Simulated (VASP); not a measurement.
Here is the system:

```
CELL_PARAMETERS angstrom
      5.43556     0.00000     0.00000
      0.00000     6.20595     0.00000
      0.00000     0.00000     3.00115
ATOMIC_POSITIONS crystal
  As 0.32922 0.86635 0.50000
  As 0.67078 0.13365 0.50000
  As 0.82922 0.63365 0.00000
  As 0.17078 0.36635 0.00000
  Ru 0.50000 0.50000 0.50000
  Ru 0.00000 0.00000 0.00000
```

These are LDA (Ceperley-Alder, Perdew-Zunger), VASP's LDA PAW potentials (set 64) (plane waves; VASP) values and carry that method's errors. Numerical set-up: 300 eV cut-off, 3×3×6 Γ-centred mesh, Fermi-Dirac smearing of 0.010 eV, potentials As Ru_pv.

At this cut-off the stress carries a Pulay error, which pulls relaxed volumes low. Energy and stress use the plane-wave basis of the starting cell.

### Question
The ions, cell shape and volume are relaxed. Predict the relaxed structure.

### Answer

```
CELL_PARAMETERS angstrom
      5.39906     0.00000     0.00000
      0.00000     6.13187     0.00000
      0.00000     0.00000     2.95206
ATOMIC_POSITIONS crystal
  As 0.32897 0.86484 0.50000
  As 0.67103 0.13516 0.50000
  As 0.82897 0.63516 0.00000
  As 0.17103 0.36484 0.00000
  Ru 0.50000 0.50000 0.50000
  Ru 0.00000 0.00000 0.00000
```
Space group Pnnm (58), at a tolerance of 0.03 Å.

### Question
How do energy and volume change from the first to the last step?

### Answer
The energy (σ→0) changes by -11.6 meV/atom and the volume by -3.5 %, in 8 ionic steps.

The structure comes from a computed database's As2Ru entry (Pnnm). This run relaxes it. Symmetry was kept, so distortions that lower it aren't found. The run is one of a series of settings (EDIFFG = -0.01, IBRION = 2, ISIF = 3, NSW = 50 against the base run), some of them coarse on purpose.
